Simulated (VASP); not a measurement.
# Ti2Ga (Fd-3m) in VASP: notebook

Ti2Ga is run at these levels: r2SCAN; tasks: single point.

Program: VASP 6.6.1. These are calculated values, not measurements. Logs are shortened: lines on timing, memory, paths and dates and some standing lists are left out, and cuts for length are marked.

**1. The cell of the first run**

The structure is cubic, space group Fd-3m (No. 227). Conventional cell: a = 7.304 Å, b = 7.304 Å, c = 7.304 Å, α = 90.00°, β = 90.00°, γ = 90.00°. Ti (site symmetry -3m) has 6 Ti at 2.58 Å and 6 Ga at 3.03 Å within 3.4 Å. Ga (site symmetry -43m) has 12 Ti at 3.03 Å and 4 Ga at 3.16 Å within 4.0 Å.

**2. Single point, r2SCAN**

Input file POSCAR:

```
Ti2Ga
1.0
    0.0000000000      3.6518556080      3.6518556080
    3.6518556080      0.0000000000      3.6518556080
    3.6518556080      3.6518556080      0.0000000000
Ti Ga
4 2
Direct
    0.6250000000      0.6250000000      0.6250000000
    0.1250000000      0.6250000000      0.6250000000
    0.6250000000      0.6250000000      0.1250000000
    0.6250000000      0.1250000000      0.6250000000
    0.0000000000      0.0000000000      0.0000000000
    0.2500000000      0.2500000000      0.2500000000
```

Input file INCAR.step1:

```
SYSTEM = Ti2Ga
PREC     = Accurate       ! precision mode
ENCUT    = 520            ! plane-wave cutoff, eV
ISMEAR   = 0              ! smearing method
SIGMA    = 0.1            ! smearing width, eV
LREAL    = .False.        ! projectors in reciprocal space
LASPH    = .True.         ! aspherical terms in the spheres
NELM     = 60             ! most SCF steps
NBANDS   = 46             ! bands
GGA      = PE             ! functional
ALGO     = Normal         ! electronic algorithm
EDIFF    = 1E-4           ! SCF threshold, eV
LWAVE    = .True.         ! write WAVECAR
LCHARG   = .False.        ! write CHGCAR
```

Input file INCAR.step2:

```
SYSTEM = Ti2Ga
PREC     = Accurate       ! precision mode
ENCUT    = 520            ! plane-wave cutoff, eV
EDIFF    = 1E-6           ! SCF threshold, eV
ISMEAR   = 0              ! smearing method
SIGMA    = 0.1            ! smearing width, eV
LREAL    = .False.        ! projectors in reciprocal space
LASPH    = .True.         ! aspherical terms in the spheres
NELM     = 60             ! most SCF steps
ALGO     = Normal         ! electronic algorithm
ISIF     = 2              ! what is computed and relaxed
LWAVE    = .False.        ! write WAVECAR
LCHARG   = .False.        ! write CHGCAR
METAGGA  = R2SCAN         ! meta-GGA
LMIXTAU  = .True.       
NBANDS   = 46             ! bands
ISTART   = 1
```

Input file KPOINTS:

```
regular mesh
0
Gamma
  4 4 4
  0 0 0
```

Potentials or basis: VASP PAW PBE potentials, release 64 (Ti_sv, Ga_d).

Command:

```sh
$ cat potpaw_PBE.64/Ti_sv/POTCAR potpaw_PBE.64/Ga_d/POTCAR > POTCAR
$ cp INCAR.step1 INCAR
$ mpirun -np 1 vasp_std > vasp.out
$ cp INCAR.step2 INCAR
$ mpirun -np 1 vasp_std > vasp.out
```

OUTCAR:

```text
SYSTEM = Ti2Ga
   PREC = Accurate
   ENCUT = 520
   EDIFF = 1E-6
   ISMEAR = 0
   LREAL = .False.
   LASPH = .True.
   NELM = 60
   ISIF = 2
   METAGGA = R2SCAN
   ISTART = 1

 ion  position               nearest neighbor table
   1  0.625  0.625  0.625-   2 2.58   3 2.58   4 2.58   3 2.58   4 2.58   2 2.58
   2  0.125  0.625  0.625-   1 2.58   3 2.58   4 2.58   1 2.58   3 2.58   4 2.58
   3  0.625  0.625  0.125-   1 2.58   1 2.58   2 2.58   4 2.58   4 2.58   2 2.58
   4  0.625  0.125  0.625-   1 2.58   3 2.58   1 2.58   2 2.58   3 2.58   2 2.58
   5  0.000  0.000  0.000-
   6  0.250  0.250  0.250-

  LATTYP: Found a face centered cubic cell.
 ALAT       =     7.3037112160

  Lattice vectors:

 A1 = (   0.0000000000,   3.6518556080,   3.6518556080)
 A2 = (   3.6518556080,   0.0000000000,   3.6518556080)
 A3 = (   3.6518556080,   3.6518556080,   0.0000000000)

Analysis of symmetry for initial positions (statically):
=====================================================================
 Subroutine PRICEL returns:
 Original cell was already a primitive cell.

 Routine SETGRP: Setting up the symmetry group for a
 face centered cubic supercell.

 Subroutine GETGRP returns: Found 48 space group operations
 (whereof 24 operations were pure point group operations)
 out of a pool of 48 trial point group operations.

The static configuration has the point symmetry T_d .
 The point group associated with its full space group is O_h .

Analysis of symmetry for dynamics (positions and initial velocities):
=====================================================================
 Subroutine PRICEL returns:
 Original cell was already a primitive cell.

 Routine SETGRP: Setting up the symmetry group for a
 face centered cubic supercell.

 Subroutine GETGRP returns: Found 48 space group operations
 (whereof 24 operations were pure point group operations)
 out of a pool of 48 trial point group operations.

The dynamic configuration has the point symmetry T_d .
 The point group associated with its full space group is O_h .

 Subroutine INISYM returns: Found 48 space group operations
 (whereof 24 operations are pure point group operations),
 and found     1 'primitive' translations

----------------------------------------------------------------------------------------

[... 82 lines left out ...]
   NELM   =     60;   NELMIN=  2; NELMDL=  0     # of ELM steps
   EDIFF  = 0.1E-05   stopping-criterion for ELM
   LREAL  =      F    real-space projection
   EDIFFG = 0.1E-04   stopping-criterion for IOM
   NSW    =      0    number of steps for IOM
   IBRION =     -1    ionic relax: 0-MD 1-quasi-New 2-CG
   NFREE  =      0    steps in history (QN), initial steepest desc. (CG)
   ISIF   =      2    stress and relaxation
   ISYM   =      2    0-nonsym 1-usesym 2-fastsym
   POTIM  = 0.5000    time-step for ionic-motion
   TEBEG  =    0.0;   TEEND  =   0.0 temperature during run
   PSTRESS=    0.0 pullay stress
   NELECT =      74.0000    total number of electrons
   NUPDOWN=      -1.0000    fix difference up-down
   EMIN   =  10.00;   EMAX   =-10.00  energy-range for DOS
   EFERMI =   0.00;   METHOD = LEGACY
   ISMEAR =     0;   SIGMA  =   0.10  broadening in eV -4-tet -1-fermi 0-gaus
   EFERMI_NEDOS =   21; number of points for ismear=-14 and -15
   IALGO  =     38    algorithm
   IMIX   =      4    mixing-type and parameters
     AMIX     =   0.40;   BMIX     =  1.00
     AMIX_MAG =   1.60;   BMIX_MAG =  1.00
  volume/ion in A,a.u.               =      16.23       109.55
  Fermi-wavevector in a.u.,A,eV,Ry     =   1.493809  2.822890 30.360939  2.231466
  Thomas-Fermi vector in A             =   2.606162
   LORBIT       =      0    0 simple, 1 ext, 2 COOP (PROOUT), +10 PAW based schemes
   METAGGA = R2SCAN    functional components
   LHFCALC =     F    Hartree Fock is set to
   AEXX    =    0.0000 exact exchange contribution
   IVDW    =     0    specifies the selected vdW correction
   LEPSILON=     F    determine dielectric tensor
   LRPA    =     F    only Hartree local field effects (RPA)
 non-spin polarized calculation
 Gauss-broadening in eV      SIGMA  =   0.10
  energy-cutoff  :      520.00
  volume of cell :       97.40
 maximum number of plane-waves:      2685
 NGX is ok and might be reduce to    40
   NGX = 19   NGY = 19   NGZ = 19

 number of electron      73.9999970 magnetization

 Free energy of the ion-electron system (eV)
  ---------------------------------------------------
  ext. energy  EPLUGINS =         0.00000000
  ---------------------------------------------------
  free energy    TOTEN  =       -73.55746450 eV

  energy without entropy =      -73.50939895  energy(sigma->0) =      -73.53343172

 E-fermi :   8.2117     XC(G=0): -12.7979

 val. band max:        8.1937504296   @ k =  -0.2500   0.2500   0.0000
 cond. band min:       8.2177666536   @ k =   0.2500   0.2500   0.0000
 fundamental gap:      0.0240162241
 Fermi energy:         8.2116581301

 k-point     1 :       0.0000    0.0000    0.0000
  band No.  band energies     occupation
      1     -50.5825      2.00000
      2     -50.2551      2.00000
      3     -50.2551      2.00000
      4     -50.2551      2.00000
      5     -26.7913      2.00000
      6     -26.0824      2.00000
[... 381 lines left out ...]
     45      10.6619      0.00000
     46      10.6619      0.00000

------------------------ aborting loop because EDIFF is reached ----------------------------------------

  FORCE on cell =-STRESS in cart. coord.  units (eV):
  Direction    XX          YY          ZZ          XY          YZ          ZX
  --------------------------------------------------------------------------------------
  -------------------------------------------------------------------------------------
  Total        1.5926359      1.5926359      1.5926359      0.0000000      0.0000000     -0.0000000
  in kB       26.1972848     26.1972848     26.1972848      0.0000000      0.0000000     -0.0000000
  external PRESSURE =      26.1972848 kB  Pullay stress =       0.0000000 kB

 VOLUME and BASIS-vectors are now :
 -----------------------------------------------------------------------------
  energy-cutoff  :      520.00
  volume of cell :       97.40
      direct lattice vectors                 reciprocal lattice vectors
     0.000000000  3.651855608  3.651855608    -0.136916695  0.136916695  0.136916695
     3.651855608  0.000000000  3.651855608     0.136916695 -0.136916695  0.136916695
     3.651855608  3.651855608  0.000000000     0.136916695  0.136916695 -0.136916695

 POSITION                                       TOTAL-FORCE (eV/Angst)
 -----------------------------------------------------------------------------------
      4.56482      4.56482      4.56482         0.000000     -0.000000      0.000000
      4.56482      2.73889      2.73889         0.000000     -0.000000      0.000000
      2.73889      2.73889      4.56482         0.000000     -0.000000      0.000000
      2.73889      4.56482      2.73889         0.000000     -0.000000      0.000000
      0.00000      0.00000      0.00000         0.000000      0.000000      0.000000
      1.82593      1.82593      1.82593        -0.000000     -0.000000     -0.000000
 -----------------------------------------------------------------------------------
    total drift:                                0.000000      0.000000      0.000000

  FREE ENERGIE OF THE ION-ELECTRON SYSTEM (eV)
  ---------------------------------------------------
  free  energy   TOTEN  =       -73.5574644971 eV

  energy  without entropy=      -73.5093989459  energy(sigma->0) =      -73.53343172
```

OUTCAR.step1:

```text
SYSTEM = Ti2Ga
   PREC = Accurate
   ENCUT = 520
   ISMEAR = 0
   LREAL = .False.
   LASPH = .True.
[... 612 lines left out ...]
      2.73889      4.56482      2.73889         0.000000      0.000000      0.000000
      0.00000      0.00000      0.00000         0.000000      0.000000     -0.000000
      1.82593      1.82593      1.82593        -0.000000     -0.000000      0.000000
 -----------------------------------------------------------------------------------
    total drift:                                0.000000      0.000000      0.000000

  FREE ENERGIE OF THE ION-ELECTRON SYSTEM (eV)
  ---------------------------------------------------
  free  energy   TOTEN  =       -36.2991400850 eV

  energy  without entropy=      -36.2520556354  energy(sigma->0) =      -36.27559786
```

Run time: 2.6 min. Hardware: 1 thread of Intel Xeon Platinum 8488C (Sapphire Rapids), shared host; peak memory 0.26 GiB.

What came out:

```
Free energy            : -73.5575 eV
Pressure               : 2.6 GPa
Band gap on the k mesh : zero (bands 37 and 38 overlap by 0.31 eV)
```

Caveat: the k points lie up to 0.37 Å⁻¹ apart; the PAW data sets were made with another functional, which shifts forces and pressure a little.

(Continued in part 2 of 2.)

The gap in the log of VASP goes by the Fermi energy; the results here count the filled bands.